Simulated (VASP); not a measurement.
Here is the system:

```xyz
3
Lattice="0.0000 2.6788 2.6788 2.6788 0.0000 2.6788 2.6788 2.6788 0.0000" Properties=species:S:1:pos:R:3 pbc="T T T"
Si     1.3394     1.3394     1.3394
Si     4.0182     4.0182     4.0182
Ni     0.0000     0.0000     0.0000
```

Calculation: LDA (Ceperley-Alder, Perdew-Zunger), VASP's LDA PAW potentials (set 64) (plane waves; VASP). Numerical set-up: 480 eV cut-off, 14×14×14 Γ-centred mesh, first-order Methfessel-Paxton smearing of 0.10 eV, potentials Si Ni.

Each row applies one change to this cell, which was relaxed at other settings and keeps the small stress of the first row; at a fixed cut-off the stress holds a Pulay part, so it need not integrate to ΔE exactly. Stress is in GPa, positive when the cell is compressed.

```tsv
change	ΔE (meV/atom)	σxx	σyy	σzz	largest shear component, with its sign (GPa)	largest force (eV/Å)
none	0.0	-0.34	-0.34	-0.34	0.00	0.000
atom 3 (Ni) moved by 0.020 Å along z	0.7	-0.31	-0.31	-0.33	0.00	0.205
atom 3 (Ni) moved by -0.020 Å along z	0.7	-0.31	-0.31	-0.33	0.00	0.205
atom 3 (Ni) moved by 0.040 Å along z	2.7	-0.20	-0.20	-0.30	0.00	0.411
atom 3 (Ni) moved by -0.040 Å along z	2.7	-0.20	-0.20	-0.30	0.00	0.411
atom 3 (Ni) moved by 0.070 Å along z	8.4	0.12	0.12	-0.18	0.00	0.719
atom 3 (Ni) moved by -0.070 Å along z	8.4	0.12	0.12	-0.18	0.00	0.719
atom 3 (Ni) moved by 0.100 Å along z	17.1	0.60	0.60	-0.01	0.00	1.026
atom 3 (Ni) moved by -0.100 Å along z	17.1	0.60	0.60	-0.01	0.00	1.026
atom 3 (Ni) moved by 0.140 Å along z	33.5	1.49	1.49	0.29	0.00	1.435
atom 3 (Ni) moved by -0.140 Å along z	33.5	1.49	1.49	0.29	0.00	1.435
atom 3 (Ni) moved by 0.180 Å along z	55.4	2.68	2.68	0.68	0.00	1.846
atom 3 (Ni) moved by -0.180 Å along z	55.4	2.68	2.68	0.68	0.00	1.846
```

Failed runs are left out, and for metals the shear rows, which the mesh's noise covers.

The compound is NiSi2 in the fluorite structure. The run is not spin-polarised, so no magnetic state was tried.
